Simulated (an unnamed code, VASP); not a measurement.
# ZrTeSe in two plane-wave programs, part 2 of 3

Aim: how closely do two programs agree when they are given the same cell, functional and k mesh? The cell is taken from a series of runs on this material, whose earlier steps may have relaxed, scaled, displaced or heated it; both programs get it as it stands.

VASP 6.6.1 and the unnamed code.

So far: The structure; the unnamed code: zone-centre phonons, PBE, pair 1.

## (3) VASP: zone-centre phonons, PBE, pair 1

Level of this step: PBE; plane waves and PAW (Zr_sv, Se, Te) (VASP).

The same cell, functional, mesh and smearing now go to VASP, with its own data sets.

Lines of VASP's logs that name or quote its potential files are left out.

Input file INCAR:

```
SYSTEM = ZrTeSe
PREC = Accurate
ENCUT = 500
EDIFF = 1E-08
NELM = 120
ISMEAR = 1
SIGMA = 0.2
LREAL = .FALSE.
ALGO = Normal
GGA = PE
NBANDS = 18
LASPH = .TRUE.
LORBIT = 11
LWAVE = .FALSE.
LCHARG = .FALSE.
ISIF = 2
IBRION = 8
GGA_COMPAT = .FALSE.
NELMDL = -8
KPAR = 2
```

Input file POSCAR:

```
ZrTeSe
1.0
    3.8889826561      0.0000000000      0.0000000000
   -1.9444913281      3.4016373528      0.0000000000
    0.0000000000      0.0000000000     30.0000000000
Zr Se Te
1 1 1
Direct
    0.0002241563      0.0004483125      0.3367587659
    0.3323731740      0.6647463480      0.3857505631
    0.6674026698      0.3348053395      0.2741573377
```

Input file KPOINTS:

```
Automatic mesh
0
Gamma
12 12 1
0 0 0
```

The projector-augmented-wave data sets are Zr_sv, Se and Te (PBE family, release 64).

Launch:

```sh
> mpirun -np 2 vasp_std
```

Numbers of over 12 decimals in the logs are rounded to 6 here.

Log:

```text
[banner, memory and clock lines left out]
running    2 mpi-ranks, on    1 nodes
 distrk:  each k-point on    1 cores,    2 groups
 distr:  one band on    1 cores,    1 groups

 POSCAR found type information on POSCAR ZrSeTe
 POSCAR found :  3 types and       3 ions
 LDA part: xc-table for (Slater+PW92), standard interpolation
 POSCAR, INCAR and KPOINTS ok, starting setup
 FFT: planning ... GRIDC
 FFT: planning ... GRID_SOFT
 FFT: planning ... GRID
 WAVECAR not read
 entering main loop
       N       E                     dE             d eps       ncg     rms          rms(c)
DAV:   1     0.157693743083E+03    0.15769E+03   -0.94119E+03  1988   0.915E+02
DAV:   2    -0.949233422069E+00   -0.15864E+03   -0.15519E+03  2158   0.201E+02
DAV:   3    -0.190767764925E+02   -0.18128E+02   -0.18081E+02  2818   0.624E+01
DAV:   4    -0.199328668479E+02   -0.85609E+00   -0.85428E+00  2302   0.114E+01
DAV:   5    -0.199594626735E+02   -0.26596E-01   -0.26573E-01  2470   0.217E+00
DAV:   6    -0.199598863291E+02   -0.42366E-03   -0.42357E-03  2280   0.293E-01
DAV:   7    -0.199598972532E+02   -0.10924E-04   -0.10923E-04  2448   0.413E-02
DAV:   8    -0.199598975360E+02   -0.28282E-06   -0.28252E-06  2334   0.672E-03    0.121E+01
DAV:   9    -0.186101308064E+02    0.13498E+01   -0.58870E+00  1710   0.121E+01    0.564E+00
DAV:  10    -0.185419800674E+02    0.68151E-01   -0.86881E-01  1944   0.425E+00    0.227E+00
DAV:  11    -0.185275156922E+02    0.14464E-01   -0.14046E-01  2138   0.193E+00    0.791E-01
DAV:  12    -0.185268688743E+02    0.64682E-03   -0.11220E-02  2232   0.688E-01    0.282E-01
DAV:  13    -0.185258932135E+02    0.97566E-03   -0.23223E-03  2272   0.331E-01    0.929E-02
DAV:  14    -0.185255380632E+02    0.35515E-03   -0.52543E-04  2176   0.123E-01    0.532E-02
[...]
DAV:  24    -0.185258707663E+02   -0.43443E-05   -0.11411E-07  2004   0.928E-04    0.296E-04
DAV:  25    -0.185258729302E+02   -0.21639E-05   -0.38210E-08  1840   0.505E-04    0.211E-04
DAV:  26    -0.185258735309E+02   -0.60070E-06   -0.63829E-09  1720   0.210E-04    0.743E-05
DAV:  27    -0.185258737963E+02   -0.26541E-06   -0.51338E-10  1616   0.122E-04    0.652E-05
DAV:  28    -0.185258739183E+02   -0.12193E-06    0.34914E-10  1496   0.751E-05    0.193E-05
DAV:  29    -0.185258739419E+02   -0.23627E-07    0.10024E-09  1376   0.322E-05    0.142E-05
DAV:  30    -0.185258739548E+02   -0.12890E-07    0.10425E-09  1240   0.229E-05    0.302E-06
DAV:  31    -0.185258739567E+02   -0.19506E-08    0.10861E-09  1058   0.874E-06
   1 F= -.18525874E+02 E0= -.18526372E+02  d E =0.149334E-02
 Linear response reoptimize wavefunctions to high precision
DAV:   1    -0.185258739576E+02   -0.89722E-09    0.10937E-09  1328   0.530E-06
DAV:   2    -0.185258739576E+02   -0.19099E-10    0.10931E-09  1036   0.186E-06
DAV:   3    -0.185258739576E+02   -0.54570E-11    0.10941E-09   970   0.969E-07
 Linear response DOF=           9
 Linear response progress:
  Degree of freedom:   1/  9
       N       E                     dE             d eps       ncg     rms          rms(c)
RMM:   1    -0.717693621129E+00   -0.71769E+00    0.32837E+00  2768   0.154E+01
RMM:   2    -0.666906994188E+00    0.50787E-01   -0.26240E-01  4359   0.311E+00    0.207E-01
RMM:   3    -0.669189241723E+00   -0.22822E-02   -0.39253E-02  4976   0.953E-01    0.845E-02
RMM:   4    -0.671643701241E+00   -0.24545E-02   -0.68642E-03  6543   0.319E-01    0.531E-02
RMM:   5    -0.672134402517E+00   -0.49070E-03   -0.94471E-04  6595   0.114E-01    0.216E-02
RMM:   6    -0.672105047392E+00    0.29355E-04   -0.12720E-04  6876   0.524E-02    0.275E-03
RMM:   7    -0.672082074357E+00    0.22973E-04   -0.50711E-05  7080   0.272E-02    0.173E-03
RMM:   8    -0.672076787564E+00    0.52868E-05   -0.34063E-05  7287   0.167E-02    0.971E-04
RMM:   9    -0.672083328400E+00   -0.65408E-05   -0.29337E-05  7278   0.109E-02    0.414E-04
RMM:  10    -0.672088331821E+00   -0.50034E-05   -0.23849E-05  7235   0.781E-03    0.200E-04
RMM:  11    -0.672089442817E+00   -0.11110E-05   -0.21069E-05  7400   0.584E-03    0.159E-04
RMM:  12    -0.672089775628E+00   -0.33281E-06   -0.17193E-05  7473   0.457E-03    0.181E-04
[...]
RMM:   8    -0.816367628069E-01   -0.12436E-05   -0.41550E-06  6850   0.329E-03    0.403E-04
RMM:   9    -0.816382549602E-01   -0.14922E-05    0.31314E-06  6888   0.168E-03    0.275E-04
RMM:  10    -0.816388066818E-01   -0.55172E-06   -0.15826E-06  6953   0.921E-04    0.439E-05
RMM:  11    -0.816385554732E-01    0.25121E-06    0.16259E-06  7091   0.514E-04    0.485E-05
RMM:  12    -0.816385407622E-01    0.14711E-07   -0.69271E-07  7180   0.289E-04    0.157E-05
RMM:  13    -0.816385909291E-01   -0.50167E-07    0.44211E-07  7053   0.166E-04    0.706E-06
RMM:  14    -0.816385769278E-01    0.14001E-07   -0.24926E-07  7034   0.963E-05    0.982E-06
RMM:  15    -0.816386072823E-01   -0.30354E-07    0.14103E-07  6967   0.590E-05    0.230E-06
RMM:  16    -0.816386163104E-01   -0.90281E-08   -0.62692E-08  7189   0.354E-05    0.185E-06
 first order change of Fermi-energy  -0.85038E-03
 force on displaced ion       2 direction 1 :  -4.028   0.011   0.001
 Linear response progress:
  Degree of freedom:   5/  9
       N       E                     dE             d eps       ncg     rms          rms(c)
[...]
RMM:   7    -0.113542485013E+00    0.16877E-04   -0.49534E-06  3729   0.929E-03    0.136E-03
RMM:   8    -0.113541450796E+00    0.10342E-05   -0.11599E-07  3929   0.454E-03    0.599E-04
RMM:   9    -0.113541058407E+00    0.39239E-06    0.33972E-06  3924   0.244E-03    0.258E-04
RMM:  10    -0.113540939504E+00    0.11890E-06    0.51971E-06  3915   0.129E-03    0.145E-04
RMM:  11    -0.113539885479E+00    0.10540E-05    0.12762E-06  3802   0.832E-04    0.114E-04
RMM:  12    -0.113539607004E+00    0.27847E-06    0.15572E-06  3885   0.489E-04    0.634E-05
RMM:  13    -0.113539305753E+00    0.30125E-06    0.73300E-08  3668   0.338E-04    0.232E-05
RMM:  14    -0.113539307969E+00   -0.22153E-08    0.78480E-07  3912   0.184E-04    0.132E-05
RMM:  15    -0.113539325637E+00   -0.17668E-07    0.35322E-07  4010   0.992E-05    0.136E-05
RMM:  16    -0.113539324157E+00    0.14800E-08    0.30259E-07  3883   0.556E-05    0.602E-06
RMM:  17    -0.113539346121E+00   -0.21964E-07    0.90080E-08  3539   0.439E-05    0.242E-06
RMM:  18    -0.113539358221E+00   -0.12101E-07    0.11756E-07  3602   0.287E-05    0.172E-06
RMM:  19    -0.113539363706E+00   -0.54849E-08    0.39984E-08  3715   0.183E-05    0.121E-06
 first order change of Fermi-energy  -0.12109E+01
 force on displaced ion       2 direction 3 :  -0.000   0.073  -7.153
 Linear response progress:
  Degree of freedom:   7/  9
       N       E                     dE             d eps       ncg     rms          rms(c)
RMM:   1    -0.462153570519E-01   -0.46215E-01   -0.95017E-03  6608   0.816E-01
RMM:   2    -0.430387249363E-01    0.31766E-02   -0.60045E-03  5464   0.288E-01    0.664E-02
RMM:   3    -0.431727249317E-01   -0.13400E-03   -0.56545E-04  5599   0.950E-02    0.441E-02
RMM:   4    -0.432692895046E-01   -0.96565E-04   -0.14921E-04  6023   0.405E-02    0.294E-02
RMM:   5    -0.434293612795E-01   -0.16007E-03   -0.43888E-05  5501   0.305E-02    0.405E-03
RMM:   6    -0.434258060741E-01    0.35552E-05   -0.13232E-05  6213   0.111E-02    0.266E-03
RMM:   7    -0.434272122596E-01   -0.14062E-05   -0.73427E-06  6574   0.540E-03    0.831E-04
RMM:   8    -0.434256416529E-01    0.15706E-05   -0.83741E-07  6774   0.242E-03    0.421E-04
RMM:   9    -0.434263294210E-01   -0.68777E-06   -0.26487E-06  6782   0.135E-03    0.229E-04
RMM:  10    -0.434267037447E-01   -0.37432E-06    0.80669E-07  6927   0.732E-04    0.151E-04
RMM:  11    -0.434270160758E-01   -0.31233E-06   -0.56241E-07  6829   0.429E-04    0.260E-05
RMM:  12    -0.434270023951E-01    0.13681E-07    0.37945E-07  7149   0.239E-04    0.175E-05
RMM:  13    -0.434270271226E-01   -0.24728E-07   -0.31277E-07  7097   0.139E-04    0.122E-05
RMM:  14    -0.434270441854E-01   -0.17063E-07    0.11802E-07  7147   0.823E-05    0.528E-06
RMM:  15    -0.434270590678E-01   -0.14882E-07   -0.10514E-07  7064   0.498E-05    0.410E-06
RMM:  16    -0.434270550188E-01    0.40490E-08    0.45844E-08  6960   0.311E-05    0.345E-06
 first order change of Fermi-energy  -0.11159E-02
 force on displaced ion       3 direction 1 :  -2.439  -0.001   0.002
 Linear response progress:
  Degree of freedom:   8/  9
       N       E                     dE             d eps       ncg     rms          rms(c)
RMM:   1    -0.464691705988E-01   -0.46469E-01   -0.93141E-03  3853   0.815E-01
RMM:   2    -0.432357504716E-01    0.32334E-02   -0.59147E-03  3157   0.288E-01    0.668E-02
RMM:   3    -0.433785100055E-01   -0.14276E-03   -0.58262E-04  3265   0.950E-02    0.441E-02
RMM:   4    -0.434759912688E-01   -0.97481E-04   -0.15174E-04  3510   0.407E-02    0.297E-02
RMM:   5    -0.436368248961E-01   -0.16083E-03   -0.43866E-05  3175   0.304E-02    0.398E-03
RMM:   6    -0.436354953063E-01    0.13296E-05   -0.13255E-05  3624   0.112E-02    0.280E-03
RMM:   7    -0.436358679372E-01   -0.37263E-06   -0.54633E-07  3793   0.553E-03    0.945E-04
RMM:   8    -0.436355963593E-01    0.27158E-06   -0.34314E-06  3910   0.251E-03    0.519E-04
RMM:   9    -0.436355480448E-01    0.48314E-07   -0.19674E-06  3876   0.144E-03    0.210E-04
RMM:  10    -0.436358223085E-01   -0.27426E-06    0.85736E-08  4031   0.800E-04    0.851E-05
RMM:  11    -0.436359636888E-01   -0.14138E-06   -0.44859E-08  4023   0.454E-04    0.315E-05
RMM:  12    -0.436359373895E-01    0.26299E-07    0.78925E-08  4072   0.256E-04    0.158E-05
RMM:  13    -0.436359735221E-01   -0.36133E-07   -0.13536E-07  4090   0.152E-04    0.866E-06
RMM:  14    -0.436359764088E-01   -0.28867E-08    0.18048E-08  4130   0.897E-05    0.286E-06
 first order change of Fermi-energy  -0.24928E-01
 force on displaced ion       3 direction 2 :   0.000  -2.443   0.086
 Linear response progress:
  Degree of freedom:   9/  9
       N       E                     dE             d eps       ncg     rms          rms(c)
RMM:   1    -0.816514420140E-01   -0.81651E-01    0.14542E-03  3939   0.846E-01
RMM:   2    -0.773723605881E-01    0.42791E-02   -0.62330E-03  3221   0.303E-01    0.131E-01
RMM:   3    -0.773377061503E-01    0.34654E-04   -0.52426E-04  3175   0.106E-01    0.892E-02
RMM:   4    -0.773819314192E-01   -0.44225E-04   -0.17739E-04  3440   0.499E-02    0.585E-02
RMM:   5    -0.774165159893E-01   -0.34585E-04   -0.57632E-05  3424   0.310E-02    0.271E-02
RMM:   6    -0.774390702444E-01   -0.22554E-04   -0.28425E-05  3343   0.219E-02    0.644E-03
RMM:   7    -0.774382154459E-01    0.85480E-06   -0.12063E-05  3758   0.108E-02    0.251E-03
RMM:   8    -0.774367724810E-01    0.14430E-05   -0.68617E-06  3865   0.504E-03    0.163E-03
RMM:   9    -0.774371687759E-01   -0.39629E-06   -0.64215E-06  3869   0.261E-03    0.104E-03
RMM:  10    -0.774378411806E-01   -0.67240E-06   -0.84345E-07  3681   0.195E-03    0.369E-04
RMM:  11    -0.774380054178E-01   -0.16424E-06   -0.24271E-06  3969   0.833E-04    0.131E-04
RMM:  12    -0.774382864810E-01   -0.28106E-06    0.19276E-07  4007   0.450E-04    0.709E-05
RMM:  13    -0.774389042342E-01   -0.61775E-06   -0.68996E-07  3682   0.311E-04    0.559E-05
RMM:  14    -0.774391353333E-01   -0.23110E-06   -0.16123E-07  3746   0.215E-04    0.746E-05
RMM:  15    -0.774394646659E-01   -0.32933E-06   -0.43016E-07  3460   0.191E-04    0.351E-05
RMM:  16    -0.774395062620E-01   -0.41596E-07   -0.36780E-07  3828   0.862E-05    0.140E-05
RMM:  17    -0.774395281151E-01   -0.21853E-07   -0.19000E-07  3888   0.460E-05    0.531E-06
RMM:  18    -0.774395272375E-01    0.87756E-09   -0.52844E-09  3623   0.306E-05    0.626E-06
 first order change of Fermi-energy  -0.39246E+00
 force on displaced ion       3 direction 3 :  -0.000   0.074  -7.719
 Linear response finished
```

OUTCAR, selected parts (step 3):

```text
ion  position               nearest neighbor table
   1  0.000  0.000  0.337-   2 2.69   2 2.69   2 2.70   3 2.93   3 2.93   3 2.94
   2  0.332  0.665  0.386-   1 2.69   1 2.69   1 2.70
   3  0.667  0.335  0.274-   1 2.93   1 2.93   1 2.94

  LATTYP: Found a base centered orthorhombic cell.
 ALAT       =     3.8889826561
 B/A-ratio  =     1.7493713156
 C/A-ratio  =     7.7140997152

 Subroutine GETGRP returns: Found  2 space group operations
 (whereof  2 operations were pure point group operations)

The static configuration has the point symmetry C_1h.

 Found     43 irreducible k-points:

   k-points           NKPTS =     43   k-points in BZ     NKDIM =     43   number of bands    NBANDS=     18

   dimension x,y,z NGX =    28 NGY =   30 NGZ =  224
   dimension x,y,z NGXF=    56 NGYF=   60 NGZF=  448

   ENCUT  =  500.0 eV  36.75 Ry    6.06 a.u.   7.09  7.14 54.70*2*pi/ulx,y,z

   NELECT =      24.0000    total number of electrons

 k-points in reciprocal lattice and weights: Automatic mesh
   0.00000000  0.00000000  0.00000000       0.007
   0.08333333  0.00000000  0.00000000       0.028
   0.16666667  0.00000000  0.00000000       0.028
   0.25000000  0.00000000  0.00000000       0.028
   0.33333333  0.00000000  0.00000000       0.028
   0.41666667 -0.00000000  0.00000000       0.028
   0.50000000  0.00000000  0.00000000       0.014
   0.00000000  0.08333333  0.00000000       0.014
   0.08333333  0.08333333  0.00000000       0.028
[...]
0.16666667  0.41666667  0.00000000       0.014
   0.00000000  0.50000000  0.00000000       0.007

 average (electrostatic) potential at core
       1 -87.5025       2 -60.8646       3 -96.5620

  Total       -0.0595164     -0.3849439      0.0366434      0.0000000     -0.0006348      0.0000000
  in kB       -0.2402713     -1.5540420      0.1479315      0.0000000     -0.0025626      0.0000000
  external PRESSURE =      -0.5487939 kB  Pullay stress =       0.0000000 kB

  energy-cutoff  :      500.00
  volume of cell :      396.87
      direct lattice vectors                 reciprocal lattice vectors
     3.888982656  0.000000000  0.000000000     0.257136657  0.146988038  0.000000000
    -1.944491328  3.401637353  0.000000000     0.000000000  0.293976076  0.000000000
     0.000000000  0.000000000 30.000000000     0.000000000  0.000000000  0.033333333

 POSITION                                       TOTAL-FORCE (eV/Angst)
 -----------------------------------------------------------------------------------
      0.00000      0.00152     10.10276        -0.000000      0.000095     -0.002006
     -0.00000      2.26123     11.57252         0.000000     -0.000081      0.014955
      1.94449      1.13889      8.22472         0.000000     -0.000014     -0.012949
 -----------------------------------------------------------------------------------
    total drift:                               -0.000002     -0.000212      0.000038

 Eigenvectors and eigenvalues of the dynamical matrix
 ----------------------------------------------------

   1 f  =    7.004576 THz    44.011046 2PiTHz  233.647492 cm-1    28.968584 meV
             X         Y         Z           dx          dy          dz
      0.000000  0.001525 10.102763     0.000000   -0.015189    0.817470
     -0.000000  2.261226 11.572517    -0.000000    0.010275   -0.485412
      1.944491  1.138886  8.224720    -0.000000    0.004443   -0.309456

   2 f  =    4.604204 THz    28.929066 2PiTHz  153.579708 cm-1    19.041448 meV
             X         Y         Z           dx          dy          dz
      0.000000  0.001525 10.102763     0.000000   -0.004326   -0.158491
     -0.000000  2.261226 11.572517    -0.000000    0.019268   -0.706165
      1.944491  1.138886  8.224720     0.000000   -0.011794    0.689697

   3 f  =    4.284625 THz    26.921091 2PiTHz  142.919695 cm-1    17.719776 meV
             X         Y         Z           dx          dy          dz
      0.000000  0.001525 10.102763     0.000000   -0.584915   -0.010350
     -0.000000  2.261226 11.572517    -0.000000    0.798711    0.021844
      1.944491  1.138886  8.224720     0.000000   -0.138855   -0.008369

   4 f  =    4.284042 THz    26.917432 2PiTHz  142.900270 cm-1    17.717367 meV
             X         Y         Z           dx          dy          dz
      0.000000  0.001525 10.102763     0.583943    0.000000    0.000000
     -0.000000  2.261226 11.572517    -0.799279   -0.000000   -0.000000
      1.944491  1.138886  8.224720     0.141998    0.000000    0.000000

   5 f  =    2.807547 THz    17.640338 2PiTHz   93.649687 cm-1    11.611076 meV
             X         Y         Z           dx          dy          dz
      0.000000  0.001525 10.102763     0.599993   -0.000000   -0.000000
     -0.000000  2.261226 11.572517     0.307109   -0.000000   -0.000000
      1.944491  1.138886  8.224720    -0.738710    0.000000    0.000000

   6 f  =    2.806654 THz    17.634730 2PiTHz   93.619916 cm-1    11.607385 meV
             X         Y         Z           dx          dy          dz
      0.000000  0.001525 10.102763     0.000000    0.596797    0.009317
     -0.000000  2.261226 11.572517     0.000000    0.308172    0.003977
      1.944491  1.138886  8.224720    -0.000000   -0.740698   -0.011320

   7 f/i=    0.000828 THz     0.005203 2PiTHz    0.027621 cm-1     0.003425 meV
             X         Y         Z           dx          dy          dz
      0.000000  0.001525 10.102763    -0.000000   -0.014631   -0.553370
     -0.000000  2.261226 11.572517    -0.000000   -0.013650   -0.514805
      1.944491  1.138886  8.224720    -0.000000   -0.017193   -0.654264

   8 f/i=    0.018563 THz     0.116636 2PiTHz    0.619202 cm-1     0.076771 meV
             X         Y         Z           dx          dy          dz
      0.000000  0.001525 10.102763    -0.000000   -0.548857    0.014538
     -0.000000  2.261226 11.572517    -0.000000   -0.516166    0.013766
      1.944491  1.138886  8.224720    -0.000000   -0.656987    0.017178

   9 f/i=    0.027111 THz     0.170341 2PiTHz    0.904314 cm-1     0.112121 meV
             X         Y         Z           dx          dy          dz
      0.000000  0.001525 10.102763     0.546827   -0.000000   -0.000000
     -0.000000  2.261226 11.572517     0.516562   -0.000000   -0.000000
      1.944491  1.138886  8.224720     0.658896   -0.000000   -0.000000

 ELASTIC MODULI CONTR FROM IONIC RELAXATION (kBar)
 Direction    XX          YY          ZZ          XY          YZ          ZX
 --------------------------------------------------------------------------------
 XX         -79.9272    -47.5725   -110.6895      0.0000     41.4218     -0.0000
 YY         -47.5725    -76.8813   -108.7383      0.0000    -38.3081      0.0000
 ZZ        -110.6895   -108.7383   -198.4754      0.0000      1.6060     -0.0000
 XY           0.0000      0.0000      0.0000    -19.9937      0.0000     42.2828
 YZ          41.4218    -38.3081      1.6060      0.0000   -114.9465      0.0000
 ZX          -0.0000      0.0000     -0.0000     42.2828      0.0000    -93.9177
 --------------------------------------------------------------------------------
```

## (4) Side by side

Known differences besides the potentials themselves: the unnamed code cuts the interaction across the vacuum, VASP repeats the sheet without a dipole correction; the data sets hold 44 valence electrons in the unnamed code (on its PAW soft_1 files) and 24 in VASP; the cutoff is 420 eV in the unnamed code and 500 eV in VASP. Total energies have different zeros and are not compared.

The two programs side by side:

```
             quantity  unnamed  VASP  difference
optical mode 1 (cm⁻¹)    92.8   93.6     -0.84 %
optical mode 2 (cm⁻¹)    93.0   93.6     -0.67 %
optical mode 3 (cm⁻¹)   141.6  142.9     -0.92 %
optical mode 4 (cm⁻¹)   141.8  142.9     -0.77 %
optical mode 5 (cm⁻¹)   153.4  153.6     -0.13 %
optical mode 6 (cm⁻¹)   233.7  233.6     +0.00 %
```

Modes are paired by rising frequency, not by their patterns, so a pair may set unlike modes beside each other; they are those without the splitting of longitudinal modes. Where the cell holds vacuum, a pressure given here is an average over it and none of the material.

(Part 2 of 3 ends here.)

[Lines on the potential files, build, host, timing and source positions are cut from VASP's logs without a mark.]

[Logs are printed without paths, hosts, clocks, repeated set-up lines and the standing remarks that a program may print on its own settings, such as how far it seeks lower states.]

[Hosts, paths, dates, database ids (printed as entryN), source tags and the programs' standing remarks are cut or masked in the printed files.]

[VASP runs that did not converge can be left out without a line of their own.]
